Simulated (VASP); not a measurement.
All values below come from PBEsol GGA, VASP's PBE PAW potentials (set 64) (plane waves; VASP).

VASP ran on this input.

**INCAR**
```
SYSTEM = SnO
PREC = Accurate; ENCUT = 620; LREAL = .FALSE.
LASPH = .TRUE.
EDIFF = 1E-6; NELM = 100; ALGO = Normal
LMAXMIX = 4
ISMEAR = 0; SIGMA = 0.05
GGA = PS
IBRION = 2; NSW = 40; ISIF = 4
EDIFFG = -0.005
LWAVE = .FALSE.; LCHARG = .FALSE.
```

**POSCAR**
```
SnO
1
    3.7704357523     0.0000000000     0.0000000000
    0.0000000000     3.7704357523     0.0000000000
    0.0000000000     0.0000000000     4.6887013687
Sn O
2 2
Direct
  0.5000000000   0.0000000000   0.7563732526
  0.0000000000   0.5000000000   0.2436267474
  0.5000000000   0.5000000000   0.0000000000
  0.0000000000   0.0000000000   0.0000000000
```

### KPOINTS
```
Automatic mesh
0
Gamma
7 7 5
0 0 0
```

POTCAR, in this order: Sn_d O (PBE.64 set). Program: vasp_std.

What VASP printed:

**OSZICAR**
```
       N       E                     dE             d eps       ncg     rms          rms(c)
DAV:   1     0.423777698856E+03    0.42378E+03   -0.22904E+04  1448   0.291E+03
DAV:   2     0.324636483344E+02   -0.39131E+03   -0.38529E+03  1536   0.631E+02
DAV:   3    -0.250641627258E+02   -0.57528E+02   -0.57157E+02  1752   0.201E+02
DAV:   4    -0.273140217414E+02   -0.22499E+01   -0.22477E+01  1616   0.436E+01
DAV:   5    -0.273752996052E+02   -0.61278E-01   -0.61273E-01  1896   0.743E+00    0.108E+01
DAV:   6    -0.242393429757E+02    0.31360E+01   -0.20365E+01  2472   0.496E+01    0.453E+00
DAV:   7    -0.242302410789E+02    0.91019E-02   -0.18696E+00  1664   0.911E+00    0.248E+00
DAV:   8    -0.242195276915E+02    0.10713E-01   -0.50453E-01  2216   0.529E+00    0.995E-01
DAV:   9    -0.241974046681E+02    0.22123E-01   -0.16087E-01  2224   0.420E+00    0.231E-01
DAV:  10    -0.241990867773E+02   -0.16821E-02   -0.19248E-02  2112   0.136E+00    0.196E-01
DAV:  11    -0.241981713220E+02    0.91546E-03   -0.57382E-03  2248   0.780E-01    0.223E-02
DAV:  12    -0.241982530410E+02   -0.81719E-04   -0.75737E-04  1560   0.171E-01    0.450E-02
DAV:  13    -0.241982297213E+02    0.23320E-04   -0.81681E-05  2272   0.969E-02    0.106E-02
DAV:  14    -0.241982278783E+02    0.18430E-05   -0.14690E-05  2080   0.259E-02    0.505E-03
DAV:  15    -0.241982279666E+02   -0.88318E-07   -0.19992E-06  1200   0.109E-02
   1 F= -.24198228E+02 E0= -.24197804E+02  d E =-.241982E+02
       N       E                     dE             d eps       ncg     rms          rms(c)
DAV:   1    -0.241997180315E+02   -0.14902E-02   -0.47549E+00  1752   0.139E+01    0.428E-01
DAV:   2    -0.242105525097E+02   -0.10834E-01   -0.12271E-01  2120   0.308E+00    0.165E-01
DAV:   3    -0.242103868120E+02    0.16570E-03   -0.13512E-03  2048   0.330E-01    0.107E-01
DAV:   4    -0.242102763162E+02    0.11050E-03   -0.18716E-04  2288   0.235E-01    0.272E-02
DAV:   5    -0.242102763607E+02   -0.44487E-07   -0.69321E-05  1792   0.762E-02    0.775E-03
DAV:   6    -0.242102771628E+02   -0.80214E-06   -0.54705E-06  1680   0.262E-02
   2 F= -.24210277E+02 E0= -.24209876E+02  d E =-.120492E-01
       N       E                     dE             d eps       ncg     rms          rms(c)
DAV:   1    -0.242101339895E+02    0.14237E-03   -0.25730E-01  1752   0.317E+00    0.100E-01
DAV:   2    -0.242107491145E+02   -0.61512E-03   -0.67537E-03  2120   0.738E-01    0.377E-02
DAV:   3    -0.242107332477E+02    0.15867E-04   -0.76036E-05  1864   0.951E-02    0.243E-02
DAV:   4    -0.242107255345E+02    0.77132E-05   -0.15787E-05  2104   0.719E-02    0.670E-03
DAV:   5    -0.242107258920E+02   -0.35751E-06   -0.54459E-06  1480   0.219E-02
   3 F= -.24210726E+02 E0= -.24210398E+02  d E =-.124979E-01
       N       E                     dE             d eps       ncg     rms          rms(c)
DAV:   1    -0.242135317127E+02   -0.28062E-02   -0.11283E-01  1592   0.286E+00    0.295E-01
DAV:   2    -0.242122433728E+02    0.12883E-02   -0.43732E-03  2048   0.107E+00    0.182E-01
DAV:   3    -0.242114228030E+02    0.82057E-03   -0.85456E-04  2120   0.529E-01    0.297E-02
DAV:   4    -0.242114276667E+02   -0.48637E-05   -0.23365E-04  1816   0.125E-01    0.116E-02
DAV:   5    -0.242114276621E+02    0.46266E-08   -0.20436E-05  1888   0.389E-02    0.362E-03
DAV:   6    -0.242114270443E+02    0.61783E-06   -0.17513E-06  1080   0.176E-02
   4 F= -.24211427E+02 E0= -.24211042E+02  d E =-.701152E-03
       N       E                     dE             d eps       ncg     rms          rms(c)
DAV:   1    -0.242222806162E+02   -0.10853E-01   -0.57258E-01  1584   0.646E+00    0.667E-01
DAV:   2    -0.242157855241E+02    0.64951E-02   -0.22216E-02  1912   0.228E+00    0.411E-01
DAV:   3    -0.242116165387E+02    0.41690E-02   -0.43390E-03  2104   0.124E+00    0.665E-02
DAV:   4    -0.242116508183E+02   -0.34280E-04   -0.12725E-03  1760   0.301E-01    0.268E-02
DAV:   5    -0.242116500386E+02    0.77977E-06   -0.96863E-05  1856   0.883E-02    0.826E-03
DAV:   6    -0.242116475340E+02    0.25045E-05   -0.86384E-06  1616   0.408E-02    0.266E-03
DAV:   7    -0.242116474947E+02    0.39351E-07   -0.12731E-06   984   0.134E-02
   5 F= -.24211647E+02 E0= -.24211127E+02  d E =-.921603E-03
       N       E                     dE             d eps       ncg     rms          rms(c)
DAV:   1    -0.242131646848E+02   -0.15172E-02   -0.74445E-02  1600   0.232E+00    0.241E-01
DAV:   2    -0.242123156020E+02    0.84908E-03   -0.28798E-03  2000   0.845E-01    0.148E-01
DAV:   3    -0.242117740288E+02    0.54157E-03   -0.56840E-04  2120   0.403E-01    0.225E-02
DAV:   4    -0.242117751732E+02   -0.11444E-05   -0.11942E-04  1912   0.902E-02    0.924E-03
DAV:   5    -0.242117745494E+02    0.62385E-06   -0.11928E-05  1848   0.284E-02    0.275E-03
DAV:   6    -0.242117743267E+02    0.22270E-06   -0.11802E-06   984   0.129E-02
   6 F= -.24211774E+02 E0= -.24211297E+02  d E =-.104843E-02
       N       E                     dE             d eps       ncg     rms          rms(c)
DAV:   1    -0.242117840542E+02   -0.95049E-05   -0.49984E-04  1584   0.191E-01    0.198E-02
DAV:   2    -0.242117783149E+02    0.57393E-05   -0.19421E-05  2016   0.723E-02    0.122E-02
DAV:   3    -0.242117746977E+02    0.36172E-05   -0.32189E-06  1392   0.352E-02    0.176E-03
DAV:   4    -0.242117747733E+02   -0.75608E-07   -0.14722E-06   888   0.100E-02
   7 F= -.24211775E+02 E0= -.24211301E+02  d E =-.104888E-02
       N       E                     dE             d eps       ncg     rms          rms(c)
DAV:   1    -0.242117718631E+02    0.28346E-05   -0.27677E-03  1784   0.335E-01    0.126E-02
DAV:   2    -0.242117789708E+02   -0.71077E-05   -0.83101E-05  2056   0.887E-02    0.521E-03
DAV:   3    -0.242117784132E+02    0.55765E-06   -0.81990E-07   832   0.130E-02
   8 F= -.24211778E+02 E0= -.24211311E+02  d E =-.363985E-05
```

### OUTCAR
```
------------------------ aborting loop because EDIFF is reached ----------------------------------------
  FORCE on cell =-STRESS in cart. coord.  units (eV):
  Direction    XX          YY          ZZ          XY          YZ          ZX
  --------------------------------------------------------------------------------------
  Total        0.3557435      0.3557435      0.3393400      0.0000000      0.0000000      0.0000000
  in kB        8.5509003      8.5509003      8.1566161      0.0000000      0.0000000      0.0000000
  external PRESSURE =       8.4194722 kB  Pullay stress =       0.0000000 kB
  volume of cell :       66.66
      direct lattice vectors                 reciprocal lattice vectors
     3.787533285  0.000000000  0.000000000     0.264024082  0.000000000  0.000000000
     0.000000000  3.787533285 -0.000000000     0.000000000  0.264024082 -0.000000000
     0.000000000  0.000000000  4.646465814     0.000000000  0.000000000  0.215217337
 POSITION                                       TOTAL-FORCE (eV/Angst)
 -----------------------------------------------------------------------------------
      1.89377      0.00000      3.48662         0.000000      0.000000      0.003008
      3.78753      1.89377      1.15985        -0.000000     -0.000000     -0.003008
      1.89377      1.89377     -0.00000         0.000000      0.000000      0.000000
      0.00000      3.78753     -0.00000         0.000000     -0.000000      0.000000
 -----------------------------------------------------------------------------------
    total drift:                                0.000000     -0.000000      0.000000
  FREE ENERGIE OF THE ION-ELECTRON SYSTEM (eV)
  ---------------------------------------------------
  free  energy   TOTEN  =       -24.2117784132 eV

  energy  without entropy=      -24.2108436740  energy(sigma->0) =      -24.21131104

 reached required accuracy - stopping structural energy minimisation
```
(Selected blocks of OUTCAR.)

**CONTCAR**
```
SnO
   1.00000000000000
     3.7875332847337275    0.0000000000000000    0.0000000000000000
     0.0000000000000000    3.7875332847337275   -0.0000000000000000
     0.0000000000000000    0.0000000000000000    4.6464658141187973
  Sn              O
     2     2
Direct
     0.5000000000000000    0.0000000000000000    0.7503805980906826
     1.0000000000000000    0.5000000000000000    0.2496194019093175
     0.5000000000000000    0.5000000000000000    0.0000000000000000
     0.0000000000000000    1.0000000000000000    0.0000000000000000
```

Without a dispersion term in the relaxation, distances and binding between the weakly bound layers, chains or molecules are unreliable, and so is what depends on them.

The compound is SnO in the litharge structure. This cell is one point of a volume scan, at 0.97 of the reference volume. Symmetry was kept, so distortions that lower it aren't found.
